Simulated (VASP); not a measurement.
Method: r2SCAN meta-GGA, VASP's PBE PAW potentials (set 64) (plane waves; VASP).

A VASP calculation is set up with these files.

### INCAR
```
ALGO=Normal
DIPOL=0.5 0.5 0.5
EDIFF=1E-5
EDIFFG=-0.03
ENCUT=400
IBRION=2
IDIPOL=3
ISIF=2
ISMEAR=1
LASPH=.TRUE.
LCHARG=.FALSE.
LDIPOL=.TRUE.
LMIXTAU=.TRUE.
LREAL=.FALSE.
LWAVE=.TRUE.
METAGGA=R2SCAN
NELM=100
NELMIN=4
NSW=50
PREC=Normal
SIGMA=0.1
SYSTEM=Al(110) slab
```

KPOINTS:
```
Automatic
0
Gamma
 10 7 1
0 0 0
```

File POSCAR:
```
Al(110) slab
1
    2.8159444843     0.0000000000     0.0000000000
    0.0000000000     3.9823475256    -0.0000000000
   -0.0000000000    -0.0000000000    26.0132151839
Al
8
Direct
  0.0000000000   0.0000000000   0.3105620000
  0.5000000000   0.5000000000   0.3646870000
  0.0000000000   0.0000000000   0.4188120000
  0.5000000000   0.5000000000   0.4729370000
  0.0000000000   0.0000000000   0.5270630000
  0.5000000000   0.5000000000   0.5811880000
  0.0000000000   0.0000000000   0.6353130000
  0.5000000000   0.5000000000   0.6894380000
```

POTCAR, in this order: Al (PBE.64 set). Program: vasp_std.

The run wrote:

File OUTCAR:
```
 ion  position               nearest neighbor table
   1  0.000  0.000  0.311-   3 2.82   2 2.82   2 2.82   2 2.82   2 2.82
   2  0.500  0.500  0.365-   4 2.82   3 2.82   3 2.82   3 2.82   3 2.82   1 2.82   1 2.82   1 2.82
                             1 2.82
   3  0.000  0.000  0.419-   1 2.82   2 2.82   4 2.82   2 2.82   4 2.82   2 2.82   4 2.82   2 2.82
                             4 2.82   5 2.82
   4  0.500  0.500  0.473-   2 2.82   3 2.82   3 2.82   3 2.82   3 2.82   5 2.82   5 2.82   5 2.82
                             5 2.82   6 2.82
   5  0.000  0.000  0.527-   7 2.82   6 2.82   6 2.82   6 2.82   6 2.82   4 2.82   4 2.82   4 2.82
                             4 2.82   3 2.82
   6  0.500  0.500  0.581-   8 2.82   7 2.82   5 2.82   5 2.82   7 2.82   5 2.82   7 2.82   5 2.82
                             7 2.82   4 2.82
   7  0.000  0.000  0.635-   5 2.82   6 2.82   6 2.82   6 2.82   6 2.82   8 2.82   8 2.82   8 2.82
                             8 2.82
   8  0.500  0.500  0.689-   6 2.82   7 2.82   7 2.82   7 2.82   7 2.82
  LATTYP: Found a simple orthorhombic cell.
 ALAT       =     2.8159444843
 B/A-ratio  =     1.4142137914
 C/A-ratio  =     9.2378295556
 Subroutine PRICEL returns:
 Original cell was already a primitive cell.
 Subroutine GETGRP returns: Found  8 space group operations
The static configuration has the point symmetry C_2v.
 The point group associated with its full space group is D_2h.
The dynamic configuration has the point symmetry C_2v.
 Subroutine INISYM returns: Found  8 space group operations
 Subroutine IBZKPT returns following result:
 Found     24 irreducible k-points:

 Following reciprocal coordinates:
            Coordinates               Weight
  0.000000  0.000000  0.000000      1.000000
  0.100000  0.000000  0.000000      2.000000
  0.200000  0.000000  0.000000      2.000000
  0.300000  0.000000  0.000000      2.000000
  0.400000  0.000000  0.000000      2.000000
  0.500000  0.000000  0.000000      1.000000
  0.000000  0.142857  0.000000      2.000000
  0.100000  0.142857  0.000000      4.000000
  0.200000  0.142857  0.000000      4.000000
...
```

OSZICAR:
```
...
DAV:   1    -0.523108162028E+02    0.19869E-01   -0.25127E+00   900   0.100E+01    0.118E+00
DAV:   2    -0.523097286467E+02    0.10876E-02   -0.26357E-01  1071   0.283E+00    0.626E-01
DAV:   3    -0.523096362602E+02    0.92387E-04   -0.50000E-02  1047   0.114E+00    0.203E-01
DAV:   4    -0.523125205653E+02   -0.28843E-02   -0.61679E-03   987   0.530E-01    0.402E-01
DAV:   5    -0.523113051803E+02    0.12154E-02   -0.10047E-03  1169   0.231E-01    0.354E-01
DAV:   6    -0.523111646434E+02    0.14054E-03   -0.56100E-04   907   0.153E-01    0.248E-01
DAV:   7    -0.523116571849E+02   -0.49254E-03   -0.22339E-03   818   0.344E-01    0.244E-01
DAV:   8    -0.523116021303E+02    0.55055E-04   -0.12471E-04   902   0.108E-01    0.152E-01
DAV:   9    -0.523115760478E+02    0.26083E-04   -0.44910E-06   804   0.178E-02    0.130E-01
DAV:  10    -0.523117461566E+02   -0.17011E-03   -0.17786E-04   820   0.126E-01    0.930E-03
DAV:  11    -0.523116042036E+02    0.14195E-03   -0.11559E-04   818   0.106E-01    0.195E-02
DAV:  12    -0.523116473193E+02   -0.43116E-04   -0.36199E-06   583   0.195E-02    0.176E-02
DAV:  13    -0.523117878174E+02   -0.14050E-03   -0.36897E-05   790   0.592E-02    0.861E-03
DAV:  14    -0.523117701504E+02    0.17667E-04   -0.79823E-05   808   0.807E-02    0.738E-03
DAV:  15    -0.523117760825E+02   -0.59321E-05   -0.14955E-05   618   0.408E-02
   4 F= -.52311776E+02 E0= -.52312256E+02  d E =-.949112E-02
       N       E                     dE             d eps       ncg     rms          rms(c)
DAV:   1    -0.523325534616E+02   -0.20783E-01   -0.14608E+00   902   0.766E+00    0.900E-01
DAV:   2    -0.523348809691E+02   -0.23275E-02   -0.16897E-01  1030   0.220E+00    0.482E-01
DAV:   3    -0.523313943526E+02    0.34866E-02   -0.37658E-02  1014   0.953E-01    0.162E-01
DAV:   4    -0.523313229005E+02    0.71452E-04   -0.41446E-03  1107   0.393E-01    0.326E-01
DAV:   5    -0.523317723263E+02   -0.44943E-03   -0.51319E-04  1323   0.140E-01    0.268E-01
DAV:   6    -0.523319705667E+02   -0.19824E-03   -0.27650E-04   979   0.725E-02    0.175E-01
DAV:   7    -0.523328651740E+02   -0.89461E-03   -0.50921E-04   851   0.130E-01    0.158E-01
DAV:   8    -0.523328104803E+02    0.54694E-04   -0.16189E-05   891   0.267E-02    0.108E-01
DAV:   9    -0.523328450634E+02   -0.34583E-04   -0.36057E-06   551   0.137E-02    0.707E-02
DAV:  10    -0.523329381664E+02   -0.93103E-04   -0.14561E-05   600   0.266E-02    0.203E-02
DAV:  11    -0.523330142395E+02   -0.76073E-04   -0.20705E-05   654   0.314E-02    0.125E-02
DAV:  12    -0.523330184852E+02   -0.42457E-05   -0.93977E-07   534   0.823E-03
   5 F= -.52333018E+02 E0= -.52332380E+02  d E =-.307335E-01
       N       E                     dE             d eps       ncg     rms          rms(c)
DAV:   1    -0.523372744529E+02   -0.42602E-02   -0.66568E-02   816   0.163E+00    0.144E-01
DAV:   2    -0.523360921967E+02    0.11823E-02   -0.49589E-03   965   0.422E-01    0.683E-02
DAV:   3    -0.523367693099E+02   -0.67711E-03   -0.89054E-04   899   0.194E-01    0.313E-02
DAV:   4    -0.523370053731E+02   -0.23606E-03   -0.14363E-04   946   0.101E-01    0.424E-02
DAV:   5    -0.523371564583E+02   -0.15109E-03   -0.10753E-04   826   0.965E-02    0.307E-02
DAV:   6    -0.523373750301E+02   -0.21857E-03   -0.15451E-04   825   0.836E-02    0.666E-03
DAV:   7    -0.523373749768E+02    0.53225E-07   -0.63167E-06   770   0.215E-02
   6 F= -.52337375E+02 E0= -.52337273E+02  d E =-.435649E-02
       N       E                     dE             d eps       ncg     rms          rms(c)
DAV:   1    -0.523416359221E+02   -0.42609E-02   -0.60062E-01   816   0.486E+00    0.428E-01
DAV:   2    -0.523438795118E+02   -0.22436E-02   -0.30388E-02  1050   0.110E+00    0.196E-01
DAV:   3    -0.523430834763E+02    0.79604E-03   -0.40525E-03  1010   0.443E-01    0.989E-02
DAV:   4    -0.523430438355E+02    0.39641E-04   -0.64904E-04  1021   0.211E-01    0.121E-01
DAV:   5    -0.523428370723E+02    0.20676E-03   -0.83538E-04   822   0.260E-01    0.548E-02
DAV:   6    -0.523433102429E+02   -0.47317E-03   -0.80394E-04   822   0.208E-01    0.130E-02
DAV:   7    -0.523434429210E+02   -0.13268E-03   -0.54100E-05   952   0.624E-02    0.641E-03
DAV:   8    -0.523434567890E+02   -0.13868E-04   -0.40785E-05   787   0.639E-02    0.397E-03
DAV:   9    -0.523434332912E+02    0.23498E-04   -0.24434E-05   731   0.396E-02    0.303E-03
DAV:  10    -0.523434293699E+02    0.39213E-05   -0.16114E-05   646   0.353E-02
   7 F= -.52343429E+02 E0= -.52344290E+02  d E =-.104109E-01
       N       E                     dE             d eps       ncg     rms          rms(c)
DAV:   1    -0.523467971823E+02   -0.33639E-02   -0.69499E-02   818   0.172E+00    0.186E-01
DAV:   2    -0.523461381452E+02    0.65904E-03   -0.50167E-03   890   0.451E-01    0.769E-02
DAV:   3    -0.523464188865E+02   -0.28074E-03   -0.72812E-04   958   0.191E-01    0.273E-02
DAV:   4    -0.523465752817E+02   -0.15640E-03   -0.14216E-04  1053   0.962E-02    0.538E-02
DAV:   5    -0.523466077803E+02   -0.32499E-04   -0.84835E-05   828   0.917E-02    0.328E-02
DAV:   6    -0.523469465683E+02   -0.33879E-03   -0.28421E-04   817   0.125E-01    0.263E-02
DAV:   7    -0.523469776796E+02   -0.31111E-04   -0.11358E-05   746   0.311E-02    0.107E-02
DAV:   8    -0.523469469094E+02    0.30770E-04   -0.10871E-05   604   0.322E-02    0.961E-03
DAV:   9    -0.523469660896E+02   -0.19180E-04   -0.12944E-05   612   0.333E-02    0.136E-02
DAV:  10    -0.523469729889E+02   -0.68993E-05   -0.54830E-06   581   0.228E-02
   8 F= -.52346973E+02 E0= -.52347740E+02  d E =-.354362E-02
       N       E                     dE             d eps       ncg     rms          rms(c)
DAV:   1    -0.523492658505E+02   -0.22998E-02   -0.61938E-01   818   0.514E+00    0.567E-01
DAV:   2    -0.523529388303E+02   -0.36730E-02   -0.37764E-02   940   0.123E+00    0.217E-01
DAV:   3    -0.523515631530E+02    0.13757E-02   -0.57173E-03   987   0.519E-01    0.820E-02
DAV:   4    -0.523515754512E+02   -0.12298E-04   -0.10728E-03  1087   0.245E-01    0.165E-01
DAV:   5    -0.523506313526E+02    0.94410E-03   -0.10750E-03   826   0.297E-01    0.252E-02
DAV:   6    -0.523514582798E+02   -0.82693E-03   -0.87034E-04   822   0.224E-01    0.607E-02
DAV:   7    -0.523517210169E+02   -0.26274E-03   -0.54050E-05   952   0.578E-02    0.188E-02
DAV:   8    -0.523516566981E+02    0.64319E-04   -0.80884E-05   819   0.886E-02    0.246E-02
DAV:   9    -0.523516503254E+02    0.63726E-05   -0.50107E-05   779   0.540E-02
   9 F= -.52351650E+02 E0= -.52351977E+02  d E =-.822096E-02
       N       E                     dE             d eps       ncg     rms          rms(c)
DAV:   1    -0.523516893848E+02   -0.32687E-04   -0.29053E-03   828   0.351E-01    0.251E-02
DAV:   2    -0.523516504284E+02    0.38956E-04   -0.21729E-04   896   0.105E-01    0.230E-02
DAV:   3    -0.523516641078E+02   -0.13679E-04   -0.19948E-05   662   0.372E-02    0.151E-02
DAV:   4    -0.523516467426E+02    0.17365E-04   -0.67034E-06   596   0.268E-02    0.141E-02
DAV:   5    -0.523516936580E+02   -0.46915E-04   -0.18696E-05   671   0.418E-02    0.204E-03
DAV:   6    -0.523516840145E+02    0.96435E-05   -0.92252E-06   594   0.341E-02
  10 F= -.52351684E+02 E0= -.52351995E+02  d E =-.825464E-02
       N       E                     dE             d eps       ncg     rms          rms(c)
DAV:   1    -0.523522001980E+02   -0.50654E-03   -0.18057E-02   817   0.827E-01    0.573E-02
DAV:   2    -0.523521758414E+02    0.24357E-04   -0.67057E-04  1138   0.168E-01    0.247E-02
DAV:   3    -0.523522368080E+02   -0.60967E-04   -0.33233E-05   905   0.410E-02    0.194E-02
DAV:   4    -0.523522681313E+02   -0.31323E-04   -0.94045E-06   648   0.239E-02    0.130E-02
DAV:   5    -0.523523020123E+02   -0.33881E-04   -0.14508E-05   664   0.261E-02    0.229E-03
DAV:   6    -0.523523047593E+02   -0.27470E-05   -0.24477E-06   612   0.139E-02
  11 F= -.52352305E+02 E0= -.52352732E+02  d E =-.620745E-03
```

OUTCAR:
```
------------------------ aborting loop because EDIFF is reached ----------------------------------------
  FORCE on cell =-STRESS in cart. coord.  units (eV):
  Direction    XX          YY          ZZ          XY          YZ          ZX
  --------------------------------------------------------------------------------------
  Total       -5.0985662     -1.4001692     -0.0469805      0.0000000      0.0000000      0.0000000
  in kB      -28.0027940     -7.6901327     -0.2580306      0.0000000      0.0000000      0.0000000
  external PRESSURE =     -11.9836525 kB  Pullay stress =       0.0000000 kB
  volume of cell :      291.71
      direct lattice vectors                 reciprocal lattice vectors
     2.815944484  0.000000000  0.000000000     0.355120637  0.000000000  0.000000000
     0.000000000  3.982347526  0.000000000     0.000000000  0.251108170  0.000000000
     0.000000000  0.000000000 26.013215184     0.000000000  0.000000000  0.038441999
 POSITION                                       TOTAL-FORCE (eV/Angst)
 -----------------------------------------------------------------------------------
      0.00000      0.00000      8.03297         0.000000      0.000000     -0.001643
      1.40797      1.99117      9.34607         0.000000      0.000000      0.016693
      0.00000      0.00000     10.82416         0.000000      0.000000     -0.013423
      1.40797      1.99117     12.23375         0.000000      0.000000      0.008422
      0.00000      0.00000     13.77947         0.000000      0.000000     -0.008422
      1.40797      1.99117     15.18906         0.000000      0.000000      0.013423
      0.00000      0.00000     16.66715         0.000000      0.000000     -0.016693
      1.40797      1.99117     17.98024         0.000000      0.000000      0.001643
 -----------------------------------------------------------------------------------
    total drift:                               -0.000000      0.000000      0.000000
  FREE ENERGIE OF THE ION-ELECTRON SYSTEM (eV)
  ---------------------------------------------------
  free  energy   TOTEN  =       -52.3523047593 eV

  energy  without entropy=      -52.3535857245  energy(sigma->0) =      -52.35273175

 reached required accuracy - stopping structural energy minimisation
```
(Selected blocks of OUTCAR.)

CONTCAR:
```
Al(110) slab
   1.00000000000000
     2.8159444843000001    0.0000000000000000    0.0000000000000000
     0.0000000000000000    3.9823475255999998    0.0000000000000000
     0.0000000000000000    0.0000000000000000   26.0132151839000016
  Al
     8
Direct
     0.0000000000000000    0.0000000000000000    0.3088035441715585
     0.5000000000000000    0.5000000000000000    0.3592814488180657
     0.0000000000000000    0.0000000000000000    0.4161022033784126
     0.5000000000000000    0.5000000000000000    0.4702897168137733
     0.0000000000000000    0.0000000000000000    0.5297102831862267
     0.5000000000000000    0.5000000000000000    0.5838977966215875
     0.0000000000000000    0.0000000000000000    0.6407185511819343
     0.5000000000000000    0.5000000000000000    0.6911964558284417
```

The cell is a thin slab with vacuum, built from Al (fcc): (110) face. In the relaxed slab the spacing between the two middle layers is clearly wider than at the start, where a thick slab would stay close to the bulk. Neither the k-mesh nor the number of layers was converged here, so the relaxed layer spacings shouldn't be taken as those of a real Al(110) surface.
